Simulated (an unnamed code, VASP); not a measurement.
## SnTe in two plane-wave programs

Wanted: the spread between two codes on one cell, functional and k mesh. The cell is generated by rule, not measured, and may not be a known phase. The cell is taken from a series of runs on this material, whose earlier steps may have relaxed, scaled, displaced or heated it; both programs get it as it stands.

Program: the unnamed code. Level of theory: plane waves, with VASP 6.6.1 beside it; PBEsol. Results are calculated unless marked as measured.

**1. Starting point**

The structure is hexagonal, space group P6_3/mmc (No. 194). The conventional cell has a = 5.327 Å, b = 5.327 Å, c = 6.350 Å, α = 90.00°, β = 90.00°, γ = 120.00°. Nearest to Sn lie 5 Te at 3.08 to 3.18 Å. Nearest to Te lie 5 Sn at 3.08 to 3.18 Å. Farther neighbours and most contacts between anions are not listed. That group holds within 0.01 Å; judged at 0.001 Å it is P6_3mc (No. 186).

**2. VASP: relaxation of cell and atoms, PBEsol, pair 1**

The relaxed volume is the usual yardstick between codes: in a stiff, nearly cubic crystal its relative difference is about their pressure difference at one cell divided by the bulk modulus.

Lines of VASP's logs that name or quote its potential files are left out.

Input file INCAR:

```
SYSTEM = SnTe
PREC = Accurate
ENCUT = 500
EDIFF = 1E-07
NELM = 120
ISMEAR = 0
SIGMA = 0.02
LREAL = .FALSE.
ALGO = Normal
GGA = PS
NBANDS = 26
LORBIT = 11
LWAVE = .FALSE.
LCHARG = .FALSE.
ISIF = 3
IBRION = 2
NSW = 80
EDIFFG = -0.005
LASPH = .TRUE.
GGA_COMPAT = .FALSE.
NELMIN = 4
EFERMI = MIDGAP
KPAR = 2
```

Input file POSCAR:

```
SnTe
1.0
    5.3268910000      0.0000030000      0.0000000000
   -2.6634480000      4.6132220000      0.0000000000
    0.0000000000      0.0000000000      6.3495220000
Sn Te
2 2
Direct
    0.3333332875      0.6666667919      0.9378490223
    0.6666666209      0.3333334585      0.4378490223
    0.3333332875      0.6666667919      0.4371508595
    0.6666666209      0.3333334585      0.9371508595
```

Input file KPOINTS:

```
Automatic mesh
0
Gamma
9 9 6
0 0 0
```

Potentials, in the order of the species: Sn_d and Te (PBE family, release 64).

Run with:

```sh
$ mpirun -np 2 vasp_std
```

Numbers of over 12 decimals in the logs are rounded to 6 here.

The log of the run:

```text
[banner, memory and clock lines left out]
running    2 mpi-ranks, on    1 nodes
 distrk:  each k-point on    1 cores,    2 groups
 distr:  one band on    1 cores,    1 groups

 POSCAR found type information on POSCAR SnTe
 POSCAR found :  2 types and       4 ions
|                                                                             |
|               ----> ADVICE to this user running VASP <----                  |
|                                                                             |
|     You enforced a specific xc type in the INCAR file but a different       |
|     [... a line on the potential file left out ...]
|     I HOPE YOU KNOW WHAT YOU ARE DOING!                                     |
|                                                                             |

 LDA part: xc-table for (Slater+PW92), standard interpolation
 POSCAR, INCAR and KPOINTS ok, starting setup
 FFT: planning ... GRIDC
 FFT: planning ... GRID_SOFT
 FFT: planning ... GRID
 WAVECAR not read
 entering main loop
       N       E                     dE             d eps       ncg     rms          rms(c)
DAV:   1     0.321046270036E+03    0.32105E+03   -0.18481E+04  2504   0.165E+03
DAV:   2     0.258297565027E+02   -0.29522E+03   -0.29023E+03  2552   0.403E+02
DAV:   3    -0.143021684897E+02   -0.40132E+02   -0.39024E+02  3168   0.147E+02
DAV:   4    -0.161064072400E+02   -0.18042E+01   -0.17980E+01  2846   0.318E+01
DAV:   5    -0.161680234564E+02   -0.61616E-01   -0.61605E-01  3598   0.625E+00    0.714E+00
DAV:   6    -0.159894488552E+02    0.17857E+00   -0.41369E-01  3034   0.355E+00    0.467E+00
DAV:   7    -0.159770480929E+02    0.12401E-01   -0.19735E-01  3128   0.188E+00    0.691E-01
DAV:   8    -0.159735903270E+02    0.34578E-02   -0.32702E-02  2788   0.111E+00    0.487E-01
DAV:   9    -0.159749477956E+02   -0.13575E-02   -0.39867E-03  2736   0.344E-01    0.307E-01
DAV:  10    -0.159747283048E+02    0.21949E-03   -0.63691E-04  3122   0.176E-01    0.106E-01
DAV:  11    -0.159748808756E+02   -0.15257E-03   -0.20908E-04  2936   0.637E-02    0.645E-02
DAV:  12    -0.159749023663E+02   -0.21491E-04   -0.30835E-05  2918   0.216E-02    0.426E-02
DAV:  13    -0.159749048173E+02   -0.24510E-05   -0.40313E-06  2472   0.727E-03    0.102E-02
DAV:  14    -0.159749060009E+02   -0.11836E-05   -0.12048E-06  2372   0.741E-03    0.487E-03
DAV:  15    -0.159749059617E+02    0.39242E-07   -0.10276E-07  2002   0.167E-03
   1 F= -.15974906E+02 E0= -.15974906E+02  d E =-.159749E+02
 curvature:   0.00 expect dE= 0.000E+00 dE for cont linesearch  0.000E+00
 trial: gam= 0.00000 g(F)=  0.713E-07 g(S)=  0.161E-02 ort = 0.000E+00 (trialstep = 0.100E+01)
 search vector abs. value=  0.161E-02
 bond charge predicted
       N       E                     dE             d eps       ncg     rms          rms(c)
DAV:   1    -0.159839064722E+02   -0.90005E-02   -0.22710E-01  3042   0.400E+00    0.462E-01
DAV:   2    -0.159783315648E+02    0.55749E-02   -0.10516E-02  2850   0.107E+00    0.244E-01
DAV:   3    -0.159756655770E+02    0.26660E-02   -0.55205E-03  3194   0.690E-01    0.552E-02
DAV:   4    -0.159756178478E+02    0.47729E-04   -0.58539E-04  3078   0.216E-01    0.331E-02
DAV:   5    -0.159756116388E+02    0.62090E-05   -0.69907E-05  2830   0.672E-02    0.862E-03
DAV:   6    -0.159756133723E+02   -0.17336E-05   -0.75339E-06  3086   0.236E-02    0.300E-03
DAV:   7    -0.159756141230E+02   -0.75070E-06   -0.12461E-06  2944   0.915E-03    0.122E-03
DAV:   8    -0.159756144908E+02   -0.36774E-06   -0.41380E-07  2282   0.298E-03    0.596E-04
DAV:   9    -0.159756146145E+02   -0.12374E-06   -0.10891E-07  2042   0.159E-03    0.281E-04
DAV:  10    -0.159756146469E+02   -0.32372E-07   -0.26816E-08  1700   0.832E-04
   2 F= -.15975615E+02 E0= -.15975615E+02  d E =-.708685E-03
 trial-energy change:   -0.000709  1 .order   -0.000710   -0.001608    0.000188
 step:   0.8955(harm=  0.8955)  dis= 0.00003  next Energy=   -15.975626 (dE=-0.720E-03)
 bond charge predicted
       N       E                     dE             d eps       ncg     rms          rms(c)
DAV:   1    -0.159757147161E+02   -0.10010E-03   -0.24682E-03  3044   0.414E-01    0.484E-02
DAV:   2    -0.159756529654E+02    0.61751E-04   -0.11307E-04  2944   0.116E-01    0.255E-02
DAV:   3    -0.159756242347E+02    0.28731E-04   -0.60280E-05  3186   0.727E-02    0.595E-03
DAV:   4    -0.159756242923E+02   -0.57617E-07   -0.62299E-06  2800   0.168E-02    0.341E-03
DAV:   5    -0.159756245457E+02   -0.25336E-06   -0.66244E-07  2692   0.638E-03    0.895E-04
DAV:   6    -0.159756245380E+02    0.76770E-08   -0.65417E-08  1370   0.247E-03
   3 F= -.15975625E+02 E0= -.15975625E+02  d E =-.718576E-03
 curvature:  -0.45 expect dE=-0.164E-06 dE for cont linesearch -0.253E-08
 trial: gam=-0.00165 g(F)=  0.117E-06 g(S)=  0.250E-06 ort = 0.302E-05 (trialstep = 0.979E+00)
 search vector abs. value=  0.362E-06
 reached required accuracy - stopping structural energy minimisation
```

From OUTCAR (step 2):

```text
ion  position               nearest neighbor table
   1  0.333  0.667  0.938-   4 3.08   4 3.08   4 3.08   3 3.17   3 3.18
   2  0.667  0.333  0.438-   3 3.08   3 3.08   3 3.08   4 3.17   4 3.18
   3  0.333  0.667  0.437-   2 3.08   2 3.08   2 3.08   1 3.17   1 3.18
   4  0.667  0.333  0.937-   1 3.08   1 3.08   1 3.08   2 3.17   2 3.18

  LATTYP: Found a hexagonal cell.
 ALAT       =     5.3268910000
 C/A-ratio  =     1.1919752066

 Subroutine GETGRP returns: Found 12 space group operations
 (whereof  6 operations were pure point group operations)

The static configuration has the point symmetry C_3v.
 The point group associated with its full space group is C_6v.

 Found     48 irreducible k-points:

   k-points           NKPTS =     48   k-points in BZ     NKDIM =     48   number of bands    NBANDS=     26

   dimension x,y,z NGX =    40 NGY =   40 NGZ =   48
   dimension x,y,z NGXF=    80 NGYF=   80 NGZF=   96

   ENCUT  =  500.0 eV  36.75 Ry    6.06 a.u.   9.71  9.71 11.58*2*pi/ulx,y,z

   NELECT =      40.0000    total number of electrons

 k-points in reciprocal lattice and weights: Automatic mesh
   0.00000000  0.00000000  0.00000000       0.002
   0.11111111 -0.00000000  0.00000000       0.012
   0.22222222  0.00000000  0.00000000       0.012
   0.33333333 -0.00000000  0.00000000       0.012
   0.44444444  0.00000000  0.00000000       0.012
   0.11111111  0.11111111  0.00000000       0.012
   0.22222222  0.11111111  0.00000000       0.025
   0.33333333  0.11111111  0.00000000       0.025
   0.44444444  0.11111111  0.00000000       0.012
[...]
0.33333333  0.22222222  0.50000000       0.025
   0.33333333  0.33333333  0.50000000       0.004

 average (electrostatic) potential at core
       1-102.5416       2-102.5416       3 -89.7065       4 -89.7065

 E-fermi :   4.8760

 k-point     1 :       0.0000    0.0000    0.0000
  band No.  band energies     occupation
    ...
     16       1.0254      2.00000
     17       1.0254      2.00000
     18       2.5027      2.00000
     19       2.5139      2.00000
     20       2.5139      2.00000
     21       5.0965      0.00000
     22       5.0965      0.00000
     23       6.8836      0.00000
     24       6.8836      0.00000
     25       8.2767      0.00000
    ...

 k-point     2 :       0.1111   -0.0000    0.0000
  band No.  band energies     occupation
    ...
     16       0.9338      2.00000
     17       1.2678      2.00000
     18       2.3862      2.00000
     19       2.4679      2.00000
     20       2.7955      2.00000
     21       5.0505      0.00000
     22       5.2961      0.00000
     23       6.8826      0.00000
     24       7.0997      0.00000
     25       8.2551      0.00000
    ...

 k-point     3 :       0.2222    0.0000    0.0000
  band No.  band energies     occupation
    ...
     16       0.7326      2.00000
     17       1.7168      2.00000
     18       2.0767      2.00000
     19       2.3440      2.00000
     20       3.3318      2.00000
     21       5.1326      0.00000
     22       5.8531      0.00000
     23       6.9949      0.00000
     24       7.6680      0.00000
     25       8.2493      0.00000
    ...

  Total        0.0021104      0.0021104      0.0034382      0.0000000      0.0000000     -0.0000000
  in kB        0.0216140      0.0216140      0.0352138      0.0000000      0.0000000     -0.0000000
  external PRESSURE =       0.0261472 kB  Pullay stress =       0.0000000 kB

  energy-cutoff  :      500.00
  volume of cell :      156.44
      direct lattice vectors                 reciprocal lattice vectors
     5.339407369  0.000003007  0.000000000     0.187286642  0.108130116 -0.000000000
    -2.669706190  4.624061494  0.000000000    -0.000000122  0.216260029  0.000000000
     0.000000000  0.000000000  6.336045011     0.000000000  0.000000000  0.157827162

 POSITION                                       TOTAL-FORCE (eV/Angst)
 -----------------------------------------------------------------------------------
     -0.00000      3.08271      5.94223        -0.000000      0.000000     -0.000780
      2.66970      1.54136      2.77420         0.000000     -0.000000     -0.000780
     -0.00000      3.08271      2.76983         0.000000     -0.000000      0.000780
      2.66970      1.54136      5.93786        -0.000000      0.000000      0.000780
 -----------------------------------------------------------------------------------
    total drift:                                0.000746     -0.000828     -0.000057

  FREE ENERGIE OF THE ION-ELECTRON SYSTEM (eV)
  ---------------------------------------------------
  free  energy   TOTEN  =       -15.9756245380 eV

  energy  without entropy=      -15.9756245380  energy(sigma->0) =      -15.97562454

 reached required accuracy - stopping structural energy minimisation

 total charge
# of ion       s       p       d       tot
------------------------------------------
    1        1.374   0.739   9.975  12.088
    2        1.374   0.739   9.975  12.088
    3        1.390   1.959   0.024   3.374
    4        1.390   1.959   0.024   3.374
--------------------------------------------------
tot          5.529   5.396  19.998  30.923

[... 3 further parts left out ...]
```

The gap is read on the k-mesh alone, so it is an upper bound where the band edges lie off the mesh.

**3. The unnamed code: relaxation of cell and atoms, PBEsol, pair 1**

Unnamed-code runs on norm-conserving files, of PseudoDojo where its log says so.

The same cell, functional, mesh and smearing now go to the unnamed code, which takes its cutoff from its data sets.

Input file input.yaml:

```yaml
crystal:
  lattice:
    - [5.3268914734, 3.0265e-06, 0.0]
    - [-2.6634483577, 4.6132218259, 0.0]
    - [0.0, 0.0, 6.3495215837]
  atoms:
    - { symbol: Sn, position: [0.3333333333, 0.6666666667, -0.0621509277] }
    - { symbol: Sn, position: [0.6666666667, 0.3333333333, 0.4378490723] }
    - { symbol: Te, position: [0.3333333333, 0.6666666667, 0.4371509277] }
    - { symbol: Te, position: [0.6666666667, 0.3333333333, 0.9371509277] }
kpoints:
  mp_grid: { grid: [9, 9, 6] }
hamiltonian:
  xc: pbesol
  pseudopotentials: { kind: nc }
scf:
  occupations: { method: gaussian, width: 0.02 }
output:
  forces: true
  stress: true
  eigenvalues: true
relax:
  adjacent_minimum: "off"
  f_tol: 0.005
  max_steps: 80
  cell: { stress_tol: 0.05 }
```

Run with:

```sh
$ dft run input.yaml --threads 4 --pin off --max-ram 7168MiB --backend cpu --events-out ev --progress --plain --runs-dir out
```

The log of the run:

```text
Engine: dft, aarch64-unknown-linux-gnu
Pseudopotentials: kind: nc
Pseudopotential: Sn, nc, valence charge 14, recommended cutoff 979.609905 eV (normal), Sn.nc.paw (PseudoDojo's, or run here from an input of PseudoDojo's: the run reads no file of this project's for it)
Pseudopotential: Te, nc, valence charge 16, recommended cutoff 1120 eV (normal), Te.nc.paw (PseudoDojo's, or run here from an input of PseudoDojo's: the run reads no file of this project's for it)
Functional definition: PBEsol
  exchange = pbesol_x
  correlation = pbesol_c
Crystal: 4 atoms, lattice volume = 156.034 Å³
Basis set: ecut = 1120 eV, 13325 PW (Γ), exchange–correlation on 120×120×144 points (8 copies of the dense FFT grid, shifted against one another)
Bands: 36, of which v1, the nominal top of the filled ones, is band 30 counted from 1 (29 counted from 0)
Symmetry: 12 space group operations
Space group: P63mc (ITA 186), of the structure as read, at distance tolerance 5.4e-5 Å
k-points: 48 of 486 (time reversal used)
Non-local potential: Sn, projectors of the file, l = 0: 2, l = 1: 2, l = 2: 2, l = 3: 2
Non-local potential: Te, projectors of the file, l = 0: 3, l = 1: 2, l = 2: 2, l = 3: 2
Initial density: superposition of atomic densities (chi_scale 0.1, normalization cell, long waves kept (reshape's long-wave potential 0.00 eV rms))
Initial wavefunctions: pseudopotential atomic-orbital guess
Functional: x = pbesol(κ = 0.804, μ = 0.123457), c = pbesol(β = 0.046)
SCF iter   1: F=—  HF=-9974.386570 eV  |F-HF|=—  |Δ(HF+E_count)|=         —  Δρ=1.21e-2  dr2=3.02e-1  ethr=3.10e-3  ⟨swp⟩=6.9  Hψ=6930  notcnv=0
preconditioner: auto → Resta (q_TF=auto, 2.327 Å⁻¹)  ε∞=4.0  [insulator: Δε(μ)=0.380 eV  Ē_g=7.659 eV  σ=0.020 eV  W_gap=1.00  n_scr=22 (ndim 8)  ℏωp=13.3 eV  f_vac=0.131  D(μ)=0.00/eV (n_scr^D=0)  ε∞_Penn≈4.0]
SCF iter   2: F=—  HF=-9974.337775 eV  |F-HF|=—  |Δ(HF+E_count)|=   4.88e-2  Δρ=7.06e-3  dr2=1.08e-1  ethr=5.03e-4  ⟨swp⟩=1.4  Hψ=2144  notcnv=0  defer=20
SCF iter   3: F=—  HF=-9974.317925 eV  |F-HF|=—  |Δ(HF+E_count)|=   1.98e-2  Δρ=1.08e-3  dr2=3.66e-3  ethr=1.80e-4  ⟨swp⟩=2.3  Hψ=2520  notcnv=0  defer=81
SCF iter   4: F=—  HF=-9974.319618 eV  |F-HF|=—  |Δ(HF+E_count)|=   1.69e-3  Δρ=3.75e-4  dr2=5.44e-4  ethr=6.10e-6  ⟨swp⟩=2.0  Hψ=2297  notcnv=0  defer=81
SCF iter   5: F=—  HF=-9974.320387 eV  |F-HF|=—  |Δ(HF+E_count)|=   7.69e-4  Δρ=1.15e-4  dr2=4.13e-5  ethr=9.07e-7  ⟨swp⟩=2.0  Hψ=2214  notcnv=0  defer=81
SCF iter   6: F=—  HF=-9974.320733 eV  |F-HF|=—  |Δ(HF+E_count)|=   3.46e-4  Δρ=4.56e-5  dr2=3.07e-6  ethr=6.88e-8  ⟨swp⟩=2.6  Hψ=2728  notcnv=0  defer=81
SCF iter   7: F=—  HF=-9974.320742 eV  |F-HF|=—  |Δ(HF+E_count)|=   9.26e-6  Δρ=2.53e-5  dr2=8.30e-7  ethr=5.12e-9  ⟨swp⟩=2.0  Hψ=2613  notcnv=0  defer=81
SCF iter   8: F=-9974.320743 eV  HF=-9974.320743 eV  |F-HF|=1.26e-7  |Δ(HF+E_count)|=   9.15e-7  Δρ=3.31e-6  dr2=1.47e-8  ethr=1.67e-10  ⟨swp⟩=9.0  Hψ=9170  notcnv=0
SCF 1 converged in 8 iterations: F = -9974.320743 eV  dr2 = 1.47e-8
relax step   1: F+E_penalty+E_count = -9974.32074336 eV  Δ(F+E_penalty+E_count) = +0.000e0 eV  max|allowed force component| = 5.603e-4 eV/Å  Δτ_max = 0.0000 Å  P = +0.036 GPa  Ω = 156.034 Å³  (8 SCF iters, dr2 threshold 1.00e-7 eV, accepted)
[...]
relax step   2: F+E_penalty+E_count = -9974.32134534 eV  Δ(F+E_penalty+E_count) = -6.020e-4 eV  max|allowed force component| = 8.072e-4 eV/Å  Δτ_max = 0.0001 Å  P = -0.013 GPa  Ω = 156.307 Å³  energy of the carried Pulay correction = -2.256e-5 eV  (4 SCF iters, dr2 threshold 1.60e-7 eV, accepted)
[...]
relax step   3: F+E_penalty+E_count = -9974.32136931 eV  Δ(F+E_penalty+E_count) = -2.397e-5 eV  max|allowed force component| = 8.076e-4 eV/Å  Δτ_max = 0.0000 Å  P = -0.013 GPa  Ω = 156.307 Å³  stress off target by 4.40e-2 GPa  SCF on the basis re-selected at this cell (its energy is not comparable with the rows above)  (5 SCF iters)
basis re-selected at this cell: Δ(F+E_penalty+E_count) = -2.397e-5 eV, ΔP = +0.000 GPa vs the last step (what re-selecting the basis moved, of the pressure what is left beyond the Pulay correction that the steps carried, after the strain that the cell walked since its last selection, with what the two solves' SCF thresholds leave and, on support functions, any second-order correction that the steps lacked; it is no m [...]
SCF converged after 5 iterations
Free energy (F): -9974.321369 eV
Harris-Foulkes:  -9974.321369 eV  (|F-HF|=7.28e-12)
Internal energy: -9974.321369 eV  (E = F + TS)
E sigma→0 (E₀):  -9974.321369 eV
Fermi energy:    7.287919 eV
--- Per-component energies (eV) ---
  E_band       = -855.362645
  E_kinetic    = 5643.459598
  E_local      = -7177.616883  (includes V_loc(G=0)·N_el)
  E_nonlocal   = -3734.897022
  E_hartree    = 2954.950921
  E_xc         = -2510.112324
  E_vxc        = -1496.210279  (∫ρ·V_xc dr)
  E_ewald      = -5150.105659
  E_smearing   = -0.000000  (= −TS)
  E_closure    = -0.000000  (closes the sum)
  Σ components = -9974.321369   (vs F -9974.321369, Δ=0.00e0)
--- Forces (eV/Å), atoms counted from 1 ---
  atom   1  Sn     0.00000000    -0.00000000    -0.00080760
  atom   2  Sn    -0.00000000     0.00000000    -0.00080760
  atom   3  Te     0.00000000    -0.00000000     0.00080758
  atom   4  Te    -0.00000000     0.00000000     0.00080758
  max |Σ_I F_I| component: 3.76e-8 eV/Å
--- Stress (GPa, compression-positive) ---
       -0.041966       0.000000       0.000000
        0.000000      -0.041966      -0.000000
        0.000000      -0.000000       0.043993
  P = ⅓ Tr σ = -0.0133 GPa (-0.133 kbar)
--- Band table (eV; the first three rows and the last of 48) ---
  k-point 0: bands = [... 26 lower, 3.4363, 4.9071, 4.9275, 4.9275, 7.5117, 7.5117, 9.3015, 9.3015, ... 2 higher]
  k-point 1: bands = [... 26 lower, 3.5178, 4.8069, 4.8069, 5.4853, 7.5449, 7.5449, 9.0666, 9.0666, ... 2 higher]
  k-point 2: bands = [... 26 lower, 3.8525, 4.4918, 4.4918, 6.4245, 7.7118, 7.7118, 8.1305, 8.5646, ... 2 higher]
  k-point 47: bands = [... 26 lower, 5.5534, 5.5534, 7.1365, 7.1365, 7.5038, 7.5038, 8.0895, 8.0895, ... 2 higher]
--- Relaxed structure (2 steps of the walk, 2 accepted, 1 SCFs on fresh bases) ---
  F+E_penalty+E_count = -9974.32136931 eV   max|allowed force component| = 8.076e-4 eV/Å   (the final SCF, on the basis selected at the relaxed cell)
  cell:  # Å, volume = 156.3074 Å³
    - [5.339568, 3.0336873440447124e-6, -1.2630651426308854e-19]
    - [-2.669787, 4.624200, 1.7833111720718788e-19]
    - [-1.5055430024498903e-19, 1.585277495026521e-19, 6.330479]
  atoms:
    - { symbol: Sn, position: [0.333333, 0.666667, -0.062170] }
    - { symbol: Sn, position: [0.666667, 0.333333, 0.437830] }
    - { symbol: Te, position: [0.333333, 0.666667, 0.437170] }
    - { symbol: Te, position: [0.666667, 0.333333, 0.937170] }
```

It took 3 min on 4 threads of Arm Neoverse N1, shared host.

The column dr2 measures how far the density is from self-consistency, as an energy; F and HF (Harris–Foulkes) agree once it is small.

**4. Differences**

Known differences besides the potentials themselves: the data sets hold 60 valence electrons in the unnamed code (on norm-conserving files, of PseudoDojo where its log says so) and 40 in VASP; the cutoff is 1120 eV in the unnamed code and 500 eV in VASP; the unnamed code adds a Pulay correction to the stress that steers its cell, VASP none. Total energies have different zeros and are not compared.

Both answers:

```csv
quantity,unnamed code,VASP,difference
volume (Å³),156.31,156.44,-0.08 %
"edge a after relaxation, in the typed setting (Å)",5.340,5.339,+0.00 %
"edge c after relaxation, in the typed setting (Å)",6.330,6.336,-0.09 %
```

(Continued in part 2 of 2.)

[Lines on the potential files, build, host, timing and source positions are cut from VASP's logs without a mark.]

[Logs are printed without paths, hosts, clocks, repeated set-up lines and the standing remarks that a program may print on its own settings, such as how far it seeks lower states.]

[Hosts, paths, dates, database ids (printed as entryN), source tags and the programs' standing remarks are cut or masked in the printed files.]

[VASP runs that did not converge can be left out without a line of their own.]
